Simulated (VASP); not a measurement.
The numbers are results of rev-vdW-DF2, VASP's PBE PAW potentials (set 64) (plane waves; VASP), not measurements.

VASP ran on this input.

### INCAR
```
SYSTEM = CdS
PREC = Accurate; ENCUT = 520; LREAL = .False.
LASPH = .True.
EDIFF = 1E-6; NELM = 100; ALGO = Normal
LMAXMIX = 4
ISMEAR = 0; SIGMA = 0.05
GGA = MK; LUSE_VDW = .True.; AGGAC = 0.0
PARAM1 = 0.1234568; PARAM2 = 0.7114; ZAB_VDW = -1.8867
IBRION = 2; NSW = 60; ISIF = 3
EDIFFG = -0.02
LWAVE = .False.; LCHARG = .False.
```

File POSCAR:
```
CdS
1.0
  2.0700000000  -3.5853450000   0.0000000000
  2.0700000000   3.5853450000   0.0000000000
  0.0000000000   0.0000000000   6.7200000000
Cd S
2 2
Cartesian
  2.0700000000  -1.1951173902   3.3600000000
  2.0700000000   1.1951173902   0.0000000000
  2.0700000000  -1.1951173902   5.8934400000
  2.0700000000   1.1951173902   2.5334400000
```

KPOINTS:
```
Regular mesh
0
Gamma
6 6 3
```

POTCAR, in this order: Cd S (PBE.64 set). Program: vasp_std.

Output

File OSZICAR:
```
       N       E                     dE             d eps       ncg     rms          rms(c)
DAV:   1     0.263591583833E+03    0.26359E+03   -0.17714E+04   616   0.150E+03
DAV:   2     0.998982960094E+01   -0.25360E+03   -0.24858E+03   682   0.365E+02
DAV:   3    -0.476188135347E+01   -0.14752E+02   -0.14660E+02   736   0.867E+01
DAV:   4    -0.493834553978E+01   -0.17646E+00   -0.17636E+00   706   0.939E+00
DAV:   5    -0.494117152375E+01   -0.28260E-02   -0.28259E-02   748   0.119E+00    0.114E+01
DAV:   6    -0.388723713851E+01    0.10539E+01   -0.26211E+00   808   0.171E+01    0.890E+00
DAV:   7    -0.387487707167E+01    0.12360E-01   -0.82988E-01   712   0.534E+00    0.410E+00
DAV:   8    -0.386867667269E+01    0.62004E-02   -0.12549E-01   726   0.378E+00    0.549E-01
DAV:   9    -0.386622780086E+01    0.24489E-02   -0.22794E-02   802   0.196E+00    0.170E-01
DAV:  10    -0.386621316356E+01    0.14637E-04   -0.12487E-03   718   0.356E-01    0.899E-02
DAV:  11    -0.386625741803E+01   -0.44254E-04   -0.20533E-04   756   0.117E-01    0.100E-01
DAV:  12    -0.386625596575E+01    0.14523E-05   -0.10627E-04   676   0.609E-02    0.136E-02
DAV:  13    -0.386625701100E+01   -0.10453E-05   -0.95083E-06   754   0.255E-02    0.742E-03
DAV:  14    -0.386625693029E+01    0.80710E-07   -0.78991E-07   422   0.114E-02
   1 F= -.38662569E+01 E0= -.38662569E+01  d E =-.386626E+01
       N       E                     dE             d eps       ncg     rms          rms(c)
DAV:   1    -0.428532678968E+01   -0.41907E+00   -0.91783E+00   646   0.342E+01    0.523E+00
DAV:   2    -0.392316597649E+01    0.36216E+00   -0.95713E-01   640   0.128E+01    0.184E+00
DAV:   3    -0.388473899201E+01    0.38427E-01   -0.10730E-01   688   0.306E+00    0.162E+00
DAV:   4    -0.387857549597E+01    0.61635E-02   -0.64459E-03   646   0.588E-01    0.407E-01
DAV:   5    -0.387745415241E+01    0.11213E-02   -0.33224E-03   760   0.663E-01    0.812E-02
DAV:   6    -0.387747699345E+01   -0.22841E-04   -0.30257E-04   634   0.160E-01    0.456E-02
DAV:   7    -0.387747877499E+01   -0.17815E-05   -0.39333E-06   712   0.173E-02    0.205E-02
DAV:   8    -0.387747852029E+01    0.25470E-06   -0.21994E-06   522   0.117E-02
   2 F= -.38774785E+01 E0= -.38774785E+01  d E =-.112216E-01
       N       E                     dE             d eps       ncg     rms          rms(c)
DAV:   1    -0.390648027413E+01   -0.29001E-01   -0.60425E-01   646   0.858E+00    0.125E+00
DAV:   2    -0.388164760640E+01    0.24833E-01   -0.68966E-02   640   0.341E+00    0.425E-01
DAV:   3    -0.387923836002E+01    0.24092E-02   -0.81159E-03   694   0.804E-01    0.369E-01
DAV:   4    -0.387900365938E+01    0.23470E-03   -0.39104E-04   652   0.189E-01    0.907E-02
DAV:   5    -0.387893130931E+01    0.72350E-04   -0.28929E-04   742   0.197E-01    0.301E-02
DAV:   6    -0.387893554723E+01   -0.42379E-05   -0.27246E-05   652   0.508E-02    0.103E-02
DAV:   7    -0.387893539356E+01    0.15367E-06   -0.19142E-07   356   0.356E-03
   3 F= -.38789354E+01 E0= -.38789354E+01  d E =-.126785E-01
```

### OUTCAR
```
------------------------ aborting loop because EDIFF is reached ----------------------------------------
  FORCE on cell =-STRESS in cart. coord.  units (eV):
  Direction    XX          YY          ZZ          XY          YZ          ZX
  --------------------------------------------------------------------------------------
  Total       -0.0288687     -0.0288687      0.0332624      0.0000000      0.0000000      0.0000000
  in kB       -0.4517626     -0.4517625      0.5205178      0.0000000      0.0000000      0.0000000
  external PRESSURE =      -0.1276691 kB  Pullay stress =       0.0000000 kB
  volume of cell :      102.38
      direct lattice vectors                 reciprocal lattice vectors
     2.087259397 -3.615239148  0.000000000     0.239548568 -0.138303437  0.000000000
     2.087259397  3.615239148 -0.000000000     0.239548568  0.138303437 -0.000000000
     0.000000000  0.000000000  6.783979912     0.000000000  0.000000000  0.147406097
  FREE ENERGIE OF THE ION-ELECTRON SYSTEM (eV)
  ---------------------------------------------------
  free  energy   TOTEN  =        -3.8789353936 eV

  energy  without entropy=       -3.8789353936  energy(sigma->0) =       -3.87893539

 reached required accuracy - stopping structural energy minimisation
```
(Selected blocks of OUTCAR.)

**CONTCAR**
```
CdS
   1.00000000000000
     2.0872593969035211   -3.6152391480508688    0.0000000000000000
     2.0872593969035211    3.6152391480508688   -0.0000000000000000
     0.0000000000000000    0.0000000000000000    6.7839799116478270
  Cd              S
     2     2
Direct
     0.6666669999999968    0.3333330000000032    0.5000149596216950
     0.3333330000000032    0.6666669999999968    0.0000149596216949
     0.6666669999999968    0.3333330000000032    0.8769850403783075
     0.3333330000000032    0.6666669999999968    0.3769850403783075
```

Energy and stress use the plane-wave basis of the starting cell.

The compound is CdS in the wurtzite structure. This run relaxes it. Symmetry was kept, so distortions that lower it aren't found.
